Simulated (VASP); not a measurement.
OSZICAR of a VASP run on HfO₂ (fluorite):

OSZICAR:
```
...
RMM:   1    -0.393299256445E+00   -0.39330E+00   -0.16275E+00  1738   0.438E+00
RMM:   2    -0.402181338003E+00   -0.88821E-02   -0.14124E-02  1485   0.793E-01
RMM:   3    -0.402480644476E+00   -0.29931E-03   -0.59290E-04  1474   0.912E-02
RMM:   4    -0.402501725449E+00   -0.21081E-04   -0.26627E-05  1531   0.177E-02
RMM:   5    -0.402502850565E+00   -0.11251E-05   -0.28684E-06  1443   0.395E-03
RMM:   6    -0.402502987658E+00   -0.13709E-06   -0.17591E-07  1280   0.950E-04
RMM:   7    -0.402502995598E+00   -0.79397E-08   -0.25775E-08   933   0.283E-04
 Linear response to external field (no local field effect), progress :
  Direction:   2
       N       E                     dE             d eps       ncg     rms          rms(c)
RMM:   1    -0.347788651368E+00   -0.34779E+00   -0.13859E+00  1745   0.425E+00
RMM:   2    -0.355882925764E+00   -0.80943E-02   -0.10869E-02  1488   0.734E-01
RMM:   3    -0.356117036119E+00   -0.23411E-03   -0.48415E-04  1470   0.824E-02
RMM:   4    -0.356132499783E+00   -0.15464E-04   -0.19561E-05  1528   0.155E-02
RMM:   5    -0.356133279915E+00   -0.78013E-06   -0.18637E-06  1420   0.320E-03
RMM:   6    -0.356133365809E+00   -0.85895E-07   -0.11508E-07  1254   0.721E-04
RMM:   7    -0.356133370696E+00   -0.48870E-08   -0.16147E-08   895   0.213E-04
 Linear response to external field (no local field effect), progress :
  Direction:   3
       N       E                     dE             d eps       ncg     rms          rms(c)
RMM:   1    -0.409588204649E+00   -0.40959E+00   -0.17519E+00  1633   0.446E+00
RMM:   2    -0.415050109670E+00   -0.54619E-02   -0.14257E-02  1459   0.774E-01
RMM:   3    -0.415291812588E+00   -0.24170E-03   -0.47546E-04  1436   0.821E-02
RMM:   4    -0.415306150535E+00   -0.14338E-04   -0.19907E-05  1492   0.160E-02
RMM:   5    -0.415306936068E+00   -0.78553E-06   -0.19473E-06  1374   0.336E-03
RMM:   6    -0.415307026785E+00   -0.90718E-07   -0.12244E-07  1189   0.800E-04
RMM:   7    -0.415307032173E+00   -0.53881E-08   -0.46577E-08   872   0.227E-04
 Linear response to external field, progress :
  Direction:   1
       N       E                     dE             d eps       ncg     rms          rms(c)
RMM:   1    -0.383638259614E+00   -0.38364E+00   -0.15892E+00  3438   0.436E+00
RMM:   2    -0.391040521298E+00   -0.74023E-02   -0.13022E-02  2985   0.764E-01    0.160E+00
RMM:   3    -0.384343613581E+00    0.66969E-02   -0.73146E-03  2781   0.696E-01    0.840E-01
RMM:   4    -0.395167794536E+00   -0.10824E-01   -0.82155E-03  2944   0.747E-01    0.161E-01
RMM:   5    -0.397865447582E+00   -0.26977E-02   -0.28379E-04  2870   0.142E-01    0.653E-02
RMM:   6    -0.399105051546E+00   -0.12396E-02   -0.18527E-05  3029   0.390E-02    0.273E-02
RMM:   7    -0.399291427034E+00   -0.18638E-03   -0.18578E-06  2996   0.108E-02    0.547E-03
RMM:   8    -0.399313230106E+00   -0.21803E-04   -0.11953E-07  3021   0.265E-03    0.988E-04
RMM:   9    -0.399321125270E+00   -0.78952E-05   -0.21100E-08  2949   0.846E-04    0.259E-04
RMM:  10    -0.399322203068E+00   -0.10778E-05    0.42130E-08  2732   0.232E-04    0.815E-05
RMM:  11    -0.399322512920E+00   -0.30985E-06   -0.13491E-08  1860   0.805E-05    0.175E-05
RMM:  12    -0.399322402680E+00    0.11024E-06   -0.18487E-08  1157   0.518E-05    0.653E-06
 Linear response to external field, progress :
  Direction:   2
       N       E                     dE             d eps       ncg     rms          rms(c)
RMM:   1    -0.383530491395E+00   -0.38353E+00   -0.15882E+00  3444   0.436E+00
RMM:   2    -0.391035038290E+00   -0.75045E-02   -0.13094E-02  2987   0.766E-01    0.160E+00
RMM:   3    -0.384343556727E+00    0.66915E-02   -0.73282E-03  2792   0.696E-01    0.840E-01
RMM:   4    -0.395156021274E+00   -0.10812E-01   -0.82095E-03  2944   0.747E-01    0.162E-01
RMM:   5    -0.397884749244E+00   -0.27287E-02   -0.28513E-04  2869   0.142E-01    0.650E-02
RMM:   6    -0.399104109931E+00   -0.12194E-02   -0.18112E-05  3023   0.385E-02    0.275E-02
RMM:   7    -0.399291237978E+00   -0.18713E-03   -0.18692E-06  2984   0.109E-02    0.545E-03
RMM:   8    -0.399313154325E+00   -0.21916E-04   -0.11934E-07  3026   0.264E-03    0.109E-03
RMM:   9    -0.399321157626E+00   -0.80033E-05   -0.15675E-08  2996   0.828E-04    0.271E-04
RMM:  10    -0.399322400253E+00   -0.12426E-05    0.23639E-08  2693   0.224E-04    0.823E-05
RMM:  11    -0.399322578450E+00   -0.17820E-06   -0.25571E-08  1774   0.702E-05    0.162E-05
RMM:  12    -0.399322433731E+00    0.14472E-06    0.24567E-10  1149   0.528E-05    0.778E-06
 Linear response to external field, progress :
  Direction:   3
       N       E                     dE             d eps       ncg     rms          rms(c)
RMM:   1    -0.383507378716E+00   -0.38351E+00   -0.15879E+00  3436   0.436E+00
RMM:   2    -0.391037415977E+00   -0.75300E-02   -0.13119E-02  2980   0.767E-01    0.160E+00
RMM:   3    -0.384342870415E+00    0.66945E-02   -0.73169E-03  2789   0.696E-01    0.840E-01
RMM:   4    -0.395160059102E+00   -0.10817E-01   -0.82041E-03  2942   0.747E-01    0.162E-01
RMM:   5    -0.397875080812E+00   -0.27150E-02   -0.28548E-04  2872   0.142E-01    0.653E-02
RMM:   6    -0.399104551058E+00   -0.12295E-02   -0.18351E-05  3034   0.388E-02    0.275E-02
RMM:   7    -0.399291246181E+00   -0.18670E-03   -0.18722E-06  2993   0.108E-02    0.547E-03
RMM:   8    -0.399313221346E+00   -0.21975E-04   -0.20551E-07  3023   0.264E-03    0.104E-03
RMM:   9    -0.399321132063E+00   -0.79107E-05   -0.51381E-07  2983   0.837E-04    0.260E-04
RMM:  10    -0.399322295735E+00   -0.11637E-05   -0.18048E-08  2722   0.229E-04    0.828E-05
RMM:  11    -0.399322525185E+00   -0.22945E-06   -0.51094E-08  1822   0.751E-05    0.165E-05
RMM:  12    -0.399322394437E+00    0.13075E-06    0.91999E-09  1133   0.529E-05    0.727E-06
 Linear response DOF=           2
 Linear response progress:
  Degree of freedom:   1/  2
       N       E                     dE             d eps       ncg     rms          rms(c)
RMM:   1    -0.233275326908E+00   -0.23328E+00    0.22087E+00  2207   0.110E+01
RMM:   2    -0.225510612422E+00    0.77647E-02   -0.32134E-02  2679   0.133E+00    0.105E+00
RMM:   3    -0.224766737988E+00    0.74387E-03   -0.11915E-03  3063   0.197E-01    0.609E-01
RMM:   4    -0.223939135241E+00    0.82760E-03   -0.17542E-04  3312   0.965E-02    0.190E-01
RMM:   5    -0.223683624141E+00    0.25551E-03   -0.18414E-05  3516   0.307E-02    0.252E-02
RMM:   6    -0.223704521354E+00   -0.20897E-04   -0.37507E-06  3398   0.126E-02    0.194E-02
RMM:   7    -0.223703048162E+00    0.14732E-05   -0.32873E-06  3703   0.310E-03    0.135E-02
RMM:   8    -0.223697864663E+00    0.51835E-05   -0.90318E-06  3219   0.154E-03    0.103E-03
RMM:   9    -0.223697831290E+00    0.33373E-07   -0.64492E-06  3756   0.479E-04    0.881E-05
RMM:  10    -0.223698028047E+00   -0.19676E-06   -0.34703E-06  3555   0.207E-04    0.345E-05
RMM:  11    -0.223698069852E+00   -0.41806E-07   -0.18050E-06  3865   0.844E-05    0.519E-05
RMM:  12    -0.223698088411E+00   -0.18559E-07   -0.95667E-07  3663   0.396E-05    0.281E-05
RMM:  13    -0.223698108586E+00   -0.20175E-07   -0.50526E-07  3469   0.216E-05    0.339E-05
RMM:  14    -0.223698111425E+00   -0.28391E-08   -0.28247E-07  2758   0.116E-05    0.124E-05
RMM:  15    -0.223698111768E+00   -0.34361E-09   -0.14809E-07  2301   0.725E-06    0.502E-06
RMM:  16    -0.223698112665E+00   -0.89692E-09   -0.84699E-08  2216   0.501E-06    0.243E-07
 Linear response progress:
  Degree of freedom:   2/  2
       N       E                     dE             d eps       ncg     rms          rms(c)
RMM:   1    -0.375881633437E+00   -0.37588E+00    0.21466E-01  5839   0.428E+00
RMM:   2    -0.362453516849E+00    0.13428E-01   -0.15632E-02  4545   0.843E-01    0.808E-01
RMM:   3    -0.363928168854E+00   -0.14747E-02   -0.11907E-03  4480   0.227E-01    0.487E-01
RMM:   4    -0.366139290580E+00   -0.22111E-02   -0.77251E-04  4293   0.206E-01    0.454E-02
RMM:   5    -0.365927391030E+00    0.21190E-03   -0.44013E-05  4931   0.410E-02    0.312E-02
RMM:   6    -0.365858464890E+00    0.68926E-04   -0.24164E-06  4995   0.946E-03    0.247E-02
RMM:   7    -0.365862155824E+00   -0.36909E-05   -0.11360E-07  4840   0.268E-03    0.114E-02
RMM:   8    -0.365845235247E+00    0.16921E-04   -0.99590E-08  4631   0.240E-03    0.167E-03
RMM:   9    -0.365848405531E+00   -0.31703E-05   -0.54703E-09  5202   0.492E-04    0.542E-04
RMM:  10    -0.365848152512E+00    0.25302E-06   -0.96521E-09  5256   0.137E-04    0.665E-05
RMM:  11    -0.365848007572E+00    0.14494E-06   -0.34893E-08  5181   0.367E-05    0.155E-05
RMM:  12    -0.365847980715E+00    0.26857E-07   -0.32376E-08  5168   0.125E-05    0.150E-05
RMM:  13    -0.365847995990E+00   -0.15275E-07   -0.13706E-08  4933   0.740E-06    0.910E-06
RMM:  14    -0.365847989052E+00    0.69377E-08   -0.30304E-09  3649   0.435E-06    0.385E-06
 Linear response finished
```

Problem. Which electronic solver shows in the log?

Solution. The lines shown are labelled RMM, but they belong to the linear response to fields and displacements, so they don't tell the ALGO of the ground state. The INCAR had ALGO = Normal, which is blocked Davidson for the ground state; those steps are cut from the log.

Problem. Can the final energy be trusted as converged?

Solution. The calculation finished and met its thresholds. The energies in the lines shown are those of the linear response, though, not the crystal's total energy, whose steps are cut. The run had EDIFF = 1E-8, NELM = 100 (PBEsol GGA, plane waves, VASP's PBE PAW potentials (set 64)).

The compound is HfO2 in the fluorite structure, the high-temperature cubic form, which is unstable at 0 K; the monoclinic form is the stable one. It was relaxed first.
